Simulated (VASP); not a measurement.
# CdInH (Pmma) in VASP: single point with r2SCAN

Aim: the single point of CdInH with r2SCAN.

Everything below comes from runs of VASP 6.6.1. Logs are shortened: lines on timing, memory, paths and dates and some standing lists are left out, and cuts for length are marked.

## (1) The cell of the first run

Symmetry: Pmma, No. 51, orthorhombic system. The conventional cell has a = 5.201 Å, b = 3.126 Å, c = 6.952 Å, α = 90.00°, β = 90.00°, γ = 90.00°. In (site symmetry mm2) has 4 In at 3.11 to 3.13 Å and 6 Cd at 3.27 to 3.32 Å and 4 H at 3.32 Å within 4.1 Å. Cd (site symmetry mm2) has 2 H at 1.91 Å within 2.5 Å. Within 2.5 Å of H (site symmetry 2/m) lie 2 Cd at 1.91 Å.

## (2) Single point, r2SCAN

Input file POSCAR:

```
CdInH
1.0
    5.2008198217      0.0000000000      0.0000000000
    0.0000000000      3.1264650335      0.0000000000
    0.0000000000      0.0000000000      6.9516578955
In Cd H
2 2 2
Direct
    0.2500000000      0.5000000000      0.6224175650
    0.7500000000      0.5000000000      0.3775824350
    0.2500000000      0.0000000000      0.2008077032
    0.7500000000      0.0000000000      0.7991922968
    0.0000000000      0.0000000000      0.0000000000
    0.5000000000      0.0000000000      0.0000000000
```

Input file INCAR.step1:

```
PREC = Accurate
ENCUT = 520
ISMEAR = -1
SIGMA = 0.05
LREAL = False
LASPH = True
NELM = 80
NBANDS = 35
GGA = PE
ALGO = Normal
EDIFF = 1E-4
LWAVE = True
LCHARG = False
```

Input file INCAR.step2:

```
PREC = Accurate
ENCUT = 520
EDIFF = 1E-7
ISMEAR = -1
SIGMA = 0.05
LREAL = False
LASPH = True
NELM = 80
ALGO = Normal
ISIF = 2
LWAVE = False
LCHARG = False
METAGGA = R2SCAN
LMIXTAU = True
NBANDS = 35
ISTART = 1
```

Input file KPOINTS:

```
Automatic mesh
0
Gamma
  5 8 5
```

Potentials or basis: VASP PAW PBE potentials, release 64 (In_d, Cd, H).

Command:

```
cat potpaw_PBE.64/In_d/POTCAR potpaw_PBE.64/Cd/POTCAR potpaw_PBE.64/H/POTCAR > POTCAR
cp INCAR.step1 INCAR
mpirun -np 1 vasp_std > vasp.out
cp INCAR.step2 INCAR
mpirun -np 1 vasp_std > vasp.out
```

OUTCAR:

```text
PREC = Accurate
   ENCUT = 520
   EDIFF = 1E-7
   ISMEAR = -1
   LREAL = False
   LASPH = True
   NELM = 80
   ISIF = 2
   METAGGA = R2SCAN
   ISTART = 1

 ion  position               nearest neighbor table
   1  0.250  0.500  0.622-   2 3.11   2 3.11   4 3.27   4 3.27   4 3.27   4 3.27   3 3.32   3 3.32

   2  0.750  0.500  0.378-   1 3.11   1 3.11   3 3.27   3 3.27   3 3.27   3 3.27   4 3.32   4 3.32

   3  0.250  0.000  0.201-   5 1.91   6 1.91   2 3.27   2 3.27   2 3.27   2 3.27   1 3.32   1 3.32

   4  0.750  0.000  0.799-   5 1.91   6 1.91   1 3.27   1 3.27   1 3.27   1 3.27   2 3.32   2 3.32

   5  0.000  0.000  0.000-   3 1.91   4 1.91
   6  0.500  0.000  0.000-   3 1.91   4 1.91

  LATTYP: Found a simple orthorhombic cell.
 ALAT       =     3.1264650335
 B/A-ratio  =     1.6634824845
 C/A-ratio  =     2.2234881315

  Lattice vectors:

 A1 = (   0.0000000000,  -3.1264650335,   0.0000000000)
 A2 = (   5.2008198217,   0.0000000000,   0.0000000000)
 A3 = (   0.0000000000,   0.0000000000,   6.9516578955)

Analysis of symmetry for initial positions (statically):
=====================================================================
 Subroutine PRICEL returns:
 Original cell was already a primitive cell.

 Routine SETGRP: Setting up the symmetry group for a
 simple orthorhombic supercell.

 Subroutine GETGRP returns: Found  8 space group operations
 (whereof  4 operations were pure point group operations)
 out of a pool of  8 trial point group operations.

The static configuration has the point symmetry C_2h.
 The point group associated with its full space group is D_2h.

Analysis of symmetry for dynamics (positions and initial velocities):
=====================================================================
 Subroutine PRICEL returns:
 Original cell was already a primitive cell.

 Routine SETGRP: Setting up the symmetry group for a
 simple orthorhombic supercell.

 Subroutine GETGRP returns: Found  8 space group operations
 (whereof  4 operations were pure point group operations)
 out of a pool of  8 trial point group operations.

The dynamic configuration has the point symmetry C_2h.
 The point group associated with its full space group is D_2h.

 Subroutine INISYM returns: Found  8 space group operations
 (whereof  4 operations are pure point group operations),
 and found     1 'primitive' translations

----------------------------------------------------------------------------------------

                                     Primitive cell

  volume of cell :     113.0352

  direct lattice vectors                    reciprocal lattice vectors
     5.200819822  0.000000000  0.000000000     0.192277378  0.000000000  0.000000000
     0.000000000  3.126465034  0.000000000     0.000000000  0.319850051  0.000000000
     0.000000000  0.000000000  6.951657896     0.000000000  0.000000000  0.143850577

  length of vectors
     5.200819822  3.126465034  6.951657896     0.192277378  0.319850051  0.143850577

  position of ions in fractional coordinates (direct lattice)
     0.250000000  0.500000000  0.622417565
     0.750000000  0.500000000  0.377582435
     0.250000000  0.000000000  0.200807703
     0.750000000  0.000000000  0.799192297
     0.000000000  0.000000000  0.000000000
     0.500000000  0.000000000  0.000000000

  ion indices of the primitive-cell ions
   primitive index   ion index
                 1           1
                 2           2
                 3           3
                 4           4
                 5           5
                 6           6

----------------------------------------------------------------------------------------

 KPOINTS: Automatic mesh

Automatic generation of k-mesh.
 Grid dimensions read from file:
 generate k-points for:    5    8    5

 Generating k-lattice:

  Cartesian coordinates                     Fractional coordinates (reciprocal lattice)
     0.038455476  0.000000000  0.000000000     0.200000000  0.000000000  0.000000000
     0.000000000  0.039981256  0.000000000     0.000000000  0.125000000  0.000000000
     0.000000000  0.000000000  0.028770115     0.000000000  0.000000000  0.200000000

  Length of vectors
     0.038455476  0.039981256  0.028770115

  Shift w.r.t. Gamma in fractional coordinates (k-lattice)
     0.000000000  0.000000000  0.000000000

 Subroutine IBZKPT returns following result:
 ===========================================

 Found     45 irreducible k-points:

 Following reciprocal coordinates:
            Coordinates               Weight
  0.000000  0.000000  0.000000      1.000000
  0.200000  0.000000  0.000000      2.000000
  0.400000  0.000000  0.000000      2.000000
  0.000000  0.125000  0.000000      2.000000
  0.200000  0.125000  0.000000      4.000000
  0.400000  0.125000  0.000000      4.000000
[... 16 lines left out ...]
  0.200000  0.250000  0.200000      8.000000
  0.400000  0.250000  0.200000      8.000000
 [... further k-points ...]
   k-points           NKPTS =     45   k-points in BZ     NKDIM =     45   number of bands    NBANDS=     35
   number of dos      NEDOS =    301   number of ions     NIONS =      6
   total plane-waves  NPLWV =  51840
   dimension x,y,z NGX =    40 NGY =   24 NGZ =   54
   dimension x,y,z NGXF=    80 NGYF=   48 NGZF=  108
   ions per type =               2   2   2
   NGX,Y,Z   is equivalent  to a cutoff of  12.79, 12.76, 12.91 a.u.
   NGXF,Y,Z  is equivalent  to a cutoff of  25.57, 25.52, 25.83 a.u.
 SYSTEM =  unknown system
   PREC   = accura    normal or accurate (medium, high low for compatibility)
   ISTART =      1    job   : 0-new  1-cont  2-samecut
   ICHARG =      0    charge: 1-file 2-atom 10-const
   ISPIN  =      1    spin polarized calculation?
   LNONCOLLINEAR =      F non collinear calculations
   LSORBIT =      F    spin-orbit coupling
   LASPH  =      T    aspherical Exc in radial PAW
   ENCUT  =  520.0 eV  38.22 Ry    6.18 a.u.   9.67  5.81 12.93*2*pi/ulx,y,z
   NELM   =     80;   NELMIN=  2; NELMDL=  0     # of ELM steps
   EDIFF  = 0.1E-06   stopping-criterion for ELM
   LREAL  =      F    real-space projection
   EDIFFG = 0.1E-05   stopping-criterion for IOM
   NSW    =      0    number of steps for IOM
   IBRION =     -1    ionic relax: 0-MD 1-quasi-New 2-CG
   NFREE  =      0    steps in history (QN), initial steepest desc. (CG)
   ISIF   =      2    stress and relaxation
   ISYM   =      2    0-nonsym 1-usesym 2-fastsym
   POTIM  = 0.5000    time-step for ionic-motion
   TEBEG  =    0.0;   TEEND  =   0.0 temperature during run
   PSTRESS=    0.0 pullay stress
   NELECT =      52.0000    total number of electrons
   NUPDOWN=      -1.0000    fix difference up-down
   EMIN   =  10.00;   EMAX   =-10.00  energy-range for DOS
   EFERMI =   0.00;   METHOD = LEGACY
   ISMEAR =    -1;   SIGMA  =   0.05  broadening in eV -4-tet -1-fermi 0-gaus
   EFERMI_NEDOS =   21; number of points for ismear=-14 and -15
   IALGO  =     38    algorithm
   IMIX   =      4    mixing-type and parameters
     AMIX     =   0.40;   BMIX     =  1.00
     AMIX_MAG =   1.60;   BMIX_MAG =  1.00
  volume/ion in A,a.u.               =      18.84       127.13
  Fermi-wavevector in a.u.,A,eV,Ry     =   1.263780  2.388197 21.730395  1.597139
  Thomas-Fermi vector in A             =   2.397119
   LORBIT       =      0    0 simple, 1 ext, 2 COOP (PROOUT), +10 PAW based schemes
   METAGGA = R2SCAN    functional components
   LHFCALC =     F    Hartree Fock is set to
   AEXX    =    0.0000 exact exchange contribution
   IVDW    =     0    specifies the selected vdW correction
   LEPSILON=     F    determine dielectric tensor
   LRPA    =     F    only Hartree local field effects (RPA)
 non-spin polarized calculation
  energy-cutoff  :      520.00
  volume of cell :      113.04
 maximum number of plane-waves:      3064
 NGX is ok and might be reduce to    40
   NGX = 19   NGY = 11   NGZ = 25

 number of electron      52.0000004 magnetization

 Free energy of the ion-electron system (eV)
  ---------------------------------------------------
  ext. energy  EPLUGINS =         0.00000000
  ---------------------------------------------------
  free energy    TOTEN  =       -90.84489697 eV

  energy without entropy =      -90.83665209  energy(sigma->0) =      -90.84077453

 E-fermi :   4.1651     XC(G=0): -10.6763

 val. band max:        4.1034792986   @ k =   0.0000   0.0000   0.0000
 cond. band min:       4.2436579436   @ k =   0.0000   0.1250   0.0000
 fundamental gap:      0.1401786450
 Fermi energy:         4.1651174537

 k-point     1 :       0.0000    0.0000    0.0000
  band No.  band energies     occupation
      1     -11.3737      2.00000
      2     -11.2514      2.00000
      3     -11.2333      2.00000
      4     -11.1317      2.00000
      5     -10.9882      2.00000
      6     -10.9523      2.00000
[... 27 lines left out ...]
     34      14.1676      0.00000
     35      14.7481      0.00000

 k-point     2 :       0.2000    0.0000    0.0000
  band No.  band energies     occupation
      1     -11.3662      2.00000
      2     -11.2821      2.00000
      3     -11.2334      2.00000
      4     -11.0679      2.00000
      5     -11.0505      2.00000
      6     -10.9527      2.00000
[... 27 lines left out ...]
     34      13.5170      0.00000
     35      14.3567      0.00000

 k-point     3 :       0.4000    0.0000    0.0000
  band No.  band energies     occupation
      1     -11.3470      2.00000
      2     -11.3204      2.00000
      3     -11.2054      2.00000
      4     -11.1407      2.00000
      5     -10.9717      2.00000
      6     -10.9507      2.00000
[... 27 lines left out ...]
     34      12.9541      0.00000
     35      13.4147      0.00000
[... 723 lines left out ...]
 k-point    23 :       0.2000    0.2500    0.2000
  band No.  band energies     occupation
      1     -11.2343      2.00000
      2     -11.1506      2.00000
      3     -11.0997      2.00000
      4     -11.0851      2.00000
      5     -11.0536      2.00000
      6     -11.0034      2.00000
[... 27 lines left out ...]
     34      11.0287      0.00000
     35      11.7271      0.00000

 k-point    24 :       0.4000    0.2500    0.2000
  band No.  band energies     occupation
      1     -11.2293      2.00000
      2     -11.1901      2.00000
      3     -11.0850      2.00000
      4     -11.0707      2.00000
      5     -11.0544      2.00000
      6     -11.0354      2.00000
[... 27 lines left out ...]
     34      11.2625      0.00000
     35      11.6644      0.00000

 [... further k-points ...]

------------------------ aborting loop because EDIFF is reached ----------------------------------------

  FORCE on cell =-STRESS in cart. coord.  units (eV):
  Direction    XX          YY          ZZ          XY          YZ          ZX
  --------------------------------------------------------------------------------------
  -------------------------------------------------------------------------------------
  Total        0.1256599      0.0428680      0.1217164      0.0000000      0.0000000     -0.0000000
  in kB        1.7811207      0.6076168      1.7252250      0.0000000      0.0000000     -0.0000000
  external PRESSURE =       1.3713208 kB  Pullay stress =       0.0000000 kB

 VOLUME and BASIS-vectors are now :
 -----------------------------------------------------------------------------
  energy-cutoff  :      520.00
  volume of cell :      113.04
      direct lattice vectors                 reciprocal lattice vectors
     5.200819822  0.000000000  0.000000000     0.192277378  0.000000000  0.000000000
     0.000000000  3.126465034  0.000000000     0.000000000  0.319850051  0.000000000
     0.000000000  0.000000000  6.951657896     0.000000000  0.000000000  0.143850577

 POSITION                                       TOTAL-FORCE (eV/Angst)
 -----------------------------------------------------------------------------------
      1.30020      1.56323      4.32683         0.000000     -0.000000      0.009161
      3.90061      1.56323      2.62482        -0.000000      0.000000     -0.009161
      1.30020      0.00000      1.39595         0.000000      0.000000      0.021652
      3.90061      0.00000      5.55571         0.000000      0.000000     -0.021652
      0.00000      0.00000      0.00000         0.000000      0.000000      0.000000
      2.60041      0.00000      0.00000         0.000000      0.000000      0.000000
 -----------------------------------------------------------------------------------
    total drift:                               -0.000000     -0.000000      0.000000

  FREE ENERGIE OF THE ION-ELECTRON SYSTEM (eV)
  ---------------------------------------------------
  free  energy   TOTEN  =       -90.8448969703 eV

  energy  without entropy=      -90.8366520852  energy(sigma->0) =      -90.84077453
```

Wall time 7.8 min (1 thread of Intel Xeon Platinum 8259CL at 2.50GHz (Skylake/Cascade Lake), shared host); peak memory 0.34 GiB.

Results:

* Free energy: -90.8449 eV
* Pressure: 0.1 GPa
* Largest force: 0.022 eV/Å
* Band gap on the k mesh: zero (bands 26 and 27 overlap by 1.83 eV)

Forces in eV/Å, atoms in the order of the input:
```
In   0.000  0.000  0.009
In   0.000  0.000 -0.009
Cd   0.000  0.000  0.022
Cd   0.000  0.000 -0.022
H    0.000  0.000  0.000
H    0.000  0.000  0.000
```

Levels at points of the mesh, in eV from the Fermi level:
```
           k point  band 23  band 24  band 25  band 26  band 27  band 28  band 29  band 30
(0.00, 0.00, 0.00)    -5.50    -3.81    -2.66    -0.06     0.93     1.13     1.81     3.45
(0.00, 0.50, 0.00)    -2.91    -1.60    -1.55    -0.77     0.80     1.19     1.35     1.47
```

Caveat: the PAW data sets were made with another functional, which shifts forces and pressure a little; spin-orbit coupling is left out, which moves the levels of the heavy elements.
